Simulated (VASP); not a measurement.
# NaNiCl3 (Pm-3m) in VASP: single point with PBE+U

Aim: the single point of NaNiCl3 with PBE+U.

Everything below comes from runs of VASP 6.6.1. Logs are shortened: lines on timing, memory, paths and dates and some standing lists are left out, and cuts for length are marked.

## 1. The cell of the first run

The structure is cubic, space group Pm-3m (No. 221). The conventional cell has a = 4.770 Å, b = 4.770 Å, c = 4.770 Å, α = 90.00°, β = 90.00°, γ = 90.00°. Na (site symmetry m-3m) has 12 Cl at 3.37 Å and 8 Ni at 4.13 Å within 4.4 Å. Ni (site symmetry m-3m) has 6 Cl at 2.39 Å within 3.2 Å. Cl (site symmetry 4/mmm) has 2 Ni at 2.39 Å within 3.2 Å.

## 2. Single point, PBE+U, collinear spin, ferromagnetic start

File INCAR:

```
PREC = Accurate
ENCUT = 520
EDIFF = 1E-7
ISMEAR = -1
SIGMA = 0.05
LREAL = False
LASPH = True
NELM = 150
ALGO = Normal
ISIF = 2
LWAVE = False
LCHARG = True
ISPIN = 2
MAGMOM = 0 2 0 0 0
LORBIT = 11
LMAXMIX = 4
LDAU = True
LDAUTYPE = 2
LDAUL = -1 2 -1
LDAUU = 0 6.3 0
LDAUJ = 0 0 0
LDAUPRINT = 1
GGA = PE
LELF = True
LVHAR = True
NBANDS = 31
```

File KPOINTS:

```
regular mesh
0
Gamma
  6 6 6
```

File POSCAR:

```
NaNiCl3
1.0
    4.7703786050      0.0000000000      0.0000000000
    0.0000000000      4.7703786050      0.0000000000
    0.0000000000      0.0000000000      4.7703786050
Na Ni Cl
1 1 3
Direct
    0.5000000000      0.5000000000      0.5000000000
    0.0000000000      0.0000000000      0.0000000000
    0.5000000000      0.0000000000      0.0000000000
    0.0000000000      0.5000000000      0.0000000000
    0.0000000000      0.0000000000      0.5000000000
```

Potentials or basis: VASP PAW PBE potentials, release 64 (Na_pv, Ni, Cl).

Command:

```
$ cat potpaw_PBE.64/Na_pv/POTCAR potpaw_PBE.64/Ni/POTCAR potpaw_PBE.64/Cl/POTCAR > POTCAR
$ mpirun -np 1 vasp_std > vasp.out
```

OUTCAR:

```text
PREC = Accurate
   ENCUT = 520
   EDIFF = 1E-7
   ISMEAR = -1
   LREAL = False
   LASPH = True
   NELM = 150
   ISIF = 2
   ISPIN = 2
   LORBIT = 11
   GGA = PE

 ion  position               nearest neighbor table
   1  0.500  0.500  0.500-
   2  0.000  0.000  0.000-   3 2.39   4 2.39   5 2.39   5 2.39   4 2.39   3 2.39
   3  0.500  0.000  0.000-   2 2.39   2 2.39
   4  0.000  0.500  0.000-   2 2.39   2 2.39
   5  0.000  0.000  0.500-   2 2.39   2 2.39

  LATTYP: Found a simple cubic cell.
 ALAT       =     4.7703786050

  Lattice vectors:

 A1 = (   4.7703786050,   0.0000000000,   0.0000000000)
 A2 = (   0.0000000000,   4.7703786050,   0.0000000000)
 A3 = (   0.0000000000,   0.0000000000,   4.7703786050)

Analysis of symmetry for initial positions (statically):
=====================================================================
 Subroutine PRICEL returns:
 Original cell was already a primitive cell.

 Routine SETGRP: Setting up the symmetry group for a
 simple cubic supercell.

 Subroutine GETGRP returns: Found 48 space group operations
 (whereof 48 operations were pure point group operations)
 out of a pool of 48 trial point group operations.

The static configuration has the point symmetry O_h .

Analysis of symmetry for dynamics (positions and initial velocities):
=====================================================================
 Subroutine PRICEL returns:
 Original cell was already a primitive cell.

 Routine SETGRP: Setting up the symmetry group for a
 simple cubic supercell.

 Subroutine GETGRP returns: Found 48 space group operations
 (whereof 48 operations were pure point group operations)
 out of a pool of 48 trial point group operations.

The dynamic configuration has the point symmetry O_h .

Analysis of structural, dynamic, and magnetic symmetry:
=====================================================================
 Subroutine PRICEL returns:
 Original cell was already a primitive cell.

 Routine SETGRP: Setting up the symmetry group for a
 simple cubic supercell.

 Subroutine GETGRP returns: Found 48 space group operations
 (whereof 48 operations were pure point group operations)
 out of a pool of 48 trial point group operations.

The overall configuration has the point symmetry O_h .

 Subroutine INISYM returns: Found 48 space group operations
 (whereof 48 operations are pure point group operations),
 and found     1 'primitive' translations

----------------------------------------------------------------------------------------

                                     Primitive cell

  volume of cell :     108.5572

  direct lattice vectors                    reciprocal lattice vectors
     4.770378605  0.000000000  0.000000000     0.209626967  0.000000000  0.000000000
     0.000000000  4.770378605  0.000000000     0.000000000  0.209626967  0.000000000
     0.000000000  0.000000000  4.770378605     0.000000000  0.000000000  0.209626967

  length of vectors
     4.770378605  4.770378605  4.770378605     0.209626967  0.209626967  0.209626967

  position of ions in fractional coordinates (direct lattice)
     0.500000000  0.500000000  0.500000000
     0.000000000  0.000000000  0.000000000
     0.500000000  0.000000000  0.000000000
     0.000000000  0.500000000  0.000000000
     0.000000000  0.000000000  0.500000000

  ion indices of the primitive-cell ions
   primitive index   ion index
                 1           1
                 2           2
                 3           3
                 4           4
                 5           5

[... 82 lines left out ...]
   EFERMI_NEDOS =   21; number of points for ismear=-14 and -15
   IALGO  =     38    algorithm
   IMIX   =      4    mixing-type and parameters
     AMIX     =   0.40;   BMIX     =  1.00
     AMIX_MAG =   1.60;   BMIX_MAG =  1.00
  volume/ion in A,a.u.               =      21.71       146.52
  Fermi-wavevector in a.u.,A,eV,Ry     =   1.153763  2.180295 18.111647  1.331168
  Thomas-Fermi vector in A             =   2.290404
   LORBIT       =     11    0 simple, 1 ext, 2 COOP (PROOUT), +10 PAW based schemes
 LDA+U is selected, type is set to LDAUTYPE =  2
   angular momentum for each species LDAUL =    -1    2   -1
   U (eV)           for each species LDAUU =   0.0  6.3  0.0
   J (eV)           for each species LDAUJ =   0.0  0.0  0.0
   GGA     = PE    functional components
   LHFCALC =     F    Hartree Fock is set to
   AEXX    =    0.0000 exact exchange contribution
   IVDW    =     0    specifies the selected vdW correction
   LEPSILON=     F    determine dielectric tensor
   LRPA    =     F    only Hartree local field effects (RPA)
 spin polarized calculation
  energy-cutoff  :      520.00
  volume of cell :      108.56
 maximum number of plane-waves:      2968
 NGX is ok and might be reduce to    36
   NGX = 17   NGY = 17   NGZ = 17

atom =   2  type =  2  l = 2

 onsite density matrix

spin component  1

  0.9778 -0.0000  0.0000  0.0000 -0.0000
 -0.0000  0.9778 -0.0000  0.0000  0.0000
  0.0000 -0.0000  1.0158 -0.0000 -0.0000
  0.0000  0.0000 -0.0000  0.9778 -0.0000
 -0.0000  0.0000 -0.0000 -0.0000  1.0158

spin component  2

  0.9760 -0.0000  0.0000  0.0000 -0.0000
 -0.0000  0.9760  0.0000  0.0000 -0.0000
  0.0000  0.0000  0.1350  0.0000  0.0000
  0.0000  0.0000  0.0000  0.9760  0.0000
 -0.0000 -0.0000  0.0000  0.0000  0.1350

 occupancies and eigenvectors

  o =  0.1350  v =  0.0000  0.0000  0.0000  0.0000  0.0000  0.0000 -0.0000 -0.0020 -0.0000  1.0000      0.0000  0.0000  0.0000  0.0000  0.0000  0.0000  0.0000  0.0000  0.0000  0.0000
  o =  0.1350  v =  0.0000  0.0000  0.0000  0.0000  0.0000  0.0000 -0.0000  1.0000 -0.0000  0.0020      0.0000  0.0000  0.0000  0.0000  0.0000  0.0000  0.0000  0.0000  0.0000  0.0000
  o =  0.9760  v =  0.0000  0.0000  0.0000  0.0000  0.0000  0.0000  0.5695  0.0000 -0.8220 -0.0000      0.0000  0.0000  0.0000  0.0000  0.0000  0.0000  0.0000  0.0000  0.0000  0.0000
  o =  0.9760  v =  0.0000  0.0000  0.0000  0.0000  0.0000  0.0000 -0.8220 -0.0000 -0.5695 -0.0000      0.0000  0.0000  0.0000  0.0000  0.0000  0.0000  0.0000  0.0000  0.0000  0.0000
  o =  0.9760  v =  0.0000  0.0000  0.0000  0.0000  0.0000  1.0000  0.0000  0.0000  0.0000  0.0000      0.0000  0.0000  0.0000  0.0000  0.0000  0.0000  0.0000  0.0000  0.0000  0.0000
  o =  0.9778  v =  0.0000  0.9991 -0.0000 -0.0420 -0.0000  0.0000  0.0000  0.0000  0.0000  0.0000      0.0000  0.0000  0.0000  0.0000  0.0000  0.0000  0.0000  0.0000  0.0000  0.0000
  o =  0.9778  v =  1.0000  0.0000  0.0000  0.0000  0.0000  0.0000  0.0000  0.0000  0.0000  0.0000      0.0000  0.0000  0.0000  0.0000  0.0000  0.0000  0.0000  0.0000  0.0000  0.0000
  o =  0.9778  v =  0.0000 -0.0420  0.0000 -0.9991  0.0000  0.0000  0.0000  0.0000  0.0000  0.0000      0.0000  0.0000  0.0000  0.0000  0.0000  0.0000  0.0000  0.0000  0.0000  0.0000
  o =  1.0158  v =  0.0000 -0.0000 -0.9999 -0.0000  0.0150  0.0000  0.0000  0.0000  0.0000  0.0000      0.0000  0.0000  0.0000  0.0000  0.0000  0.0000  0.0000  0.0000  0.0000  0.0000
  o =  1.0158  v =  0.0000 -0.0000 -0.0150 -0.0000 -0.9999  0.0000  0.0000  0.0000  0.0000  0.0000      0.0000  0.0000  0.0000  0.0000  0.0000  0.0000  0.0000  0.0000  0.0000  0.0000

 number of electron      37.9999967 magnetization       1.9999985

 Free energy of the ion-electron system (eV)
  ---------------------------------------------------
  ext. energy  EPLUGINS =         0.00000000
  ---------------------------------------------------
  free energy    TOTEN  =       -15.21388325 eV

  energy without entropy =      -15.21388325  energy(sigma->0) =      -15.21388325

 E-fermi :   2.2788     XC(G=0):  -8.7229

 val. band max:        1.2159647878   @ k =   0.5000   0.5000   0.5000
 cond. band min:       3.3478101825   @ k =   0.0000   0.0000   0.0000
 fundamental gap:      2.1318453947
 Fermi energy:         2.2788078821

 spin component 1

 k-point     1 :       0.0000    0.0000    0.0000
  band No.  band energies     occupation
      1     -21.2933      1.00000
      2     -21.2933      1.00000
      3     -21.2933      1.00000
      4     -13.1760      1.00000
      5     -12.1300      1.00000
      6     -12.1300      1.00000
[... 669 lines left out ...]
     30      12.7048      0.00000
     31      12.7048      0.00000
 Fermi energy:         2.2788078821

 spin component 2

 k-point     1 :       0.0000    0.0000    0.0000
  band No.  band energies     occupation
      1     -21.2935      1.00000
      2     -21.2935      1.00000
      3     -21.2935      1.00000
      4     -13.0896      1.00000
      5     -11.8643      1.00000
      6     -11.8643      1.00000
[... 669 lines left out ...]
     30      12.8538      0.00000
     31      12.9430      0.00000

------------------------ aborting loop because EDIFF is reached ----------------------------------------

  FORCE on cell =-STRESS in cart. coord.  units (eV):
  Direction    XX          YY          ZZ          XY          YZ          ZX
  --------------------------------------------------------------------------------------
  -------------------------------------------------------------------------------------
  Total        1.1087442      1.1087442      1.1087442     -0.0000000     -0.0000000      0.0000000
  in kB       16.3637713     16.3637713     16.3637713     -0.0000000     -0.0000000      0.0000000
  external PRESSURE =      16.3637713 kB  Pullay stress =       0.0000000 kB

 VOLUME and BASIS-vectors are now :
 -----------------------------------------------------------------------------
  energy-cutoff  :      520.00
  volume of cell :      108.56
      direct lattice vectors                 reciprocal lattice vectors
     4.770378605  0.000000000  0.000000000     0.209626967  0.000000000  0.000000000
     0.000000000  4.770378605  0.000000000     0.000000000  0.209626967  0.000000000
     0.000000000  0.000000000  4.770378605     0.000000000  0.000000000  0.209626967

 POSITION                                       TOTAL-FORCE (eV/Angst)
 -----------------------------------------------------------------------------------
      2.38519      2.38519      2.38519         0.000000      0.000000      0.000000
      0.00000      0.00000      0.00000         0.000000      0.000000      0.000000
      2.38519      0.00000      0.00000         0.000000      0.000000      0.000000
      0.00000      2.38519      0.00000         0.000000      0.000000      0.000000
      0.00000      0.00000      2.38519         0.000000      0.000000      0.000000
 -----------------------------------------------------------------------------------
    total drift:                                0.000000      0.000000     -0.000000

  FREE ENERGIE OF THE ION-ELECTRON SYSTEM (eV)
  ---------------------------------------------------
  free  energy   TOTEN  =       -15.2138832478 eV

  energy  without entropy=      -15.2138832476  energy(sigma->0) =      -15.21388325

 total charge

# of ion       s       p       d       tot
------------------------------------------
    1        0.016   5.955   0.000   5.971
    2        0.327   0.362   8.140   8.829
    3        1.593   3.572   0.000   5.166
    4        1.593   3.572   0.000   5.166
    5        1.593   3.572   0.000   5.166
--------------------------------------------------
tot          5.123  17.033   8.140  30.297

 magnetization (x)

# of ion       s       p       d       tot
------------------------------------------
    1       -0.000  -0.000   0.000  -0.000
    2        0.018   0.020   1.765   1.803
    3        0.006   0.048   0.000   0.054
    4        0.006   0.048   0.000   0.054
    5        0.006   0.048   0.000   0.054
--------------------------------------------------
tot          0.036   0.163   1.765   1.963
```

Run time: 2.3 min. Hardware: 1 thread of AMD EPYC 7R13 (Zen 3), shared host; peak memory 0.26 GiB.

Results:

```
Free energy                                           : -15.2139 eV
Pressure                                              : 1.6 GPa
Band gap on the k mesh                                : 2.13 eV (least direct gap 2.27 eV)
Net moment                                            : 2.00 μB per cell
Site moments                                          : Na -0.00; Ni +1.80; Cl +0.05 μB
Valence electrons inside the program's atomic spheres : Na 5.97; Ni 8.83; Cl 5.17
```

Eigenvalues of the final occupation matrices:
| site | spin | trace | eigenvalues |
| --- | --- | --- | --- |
| site 2 d | 1 | 4.96 | 0.98 0.98 0.98 1.02 1.02 |
| site 2 d | 2 | 3.20 | 0.14 0.14 0.98 0.98 0.98 |

Caveat: a cell with one magnetic atom can't hold antiferromagnetic order, which such compounds often take.
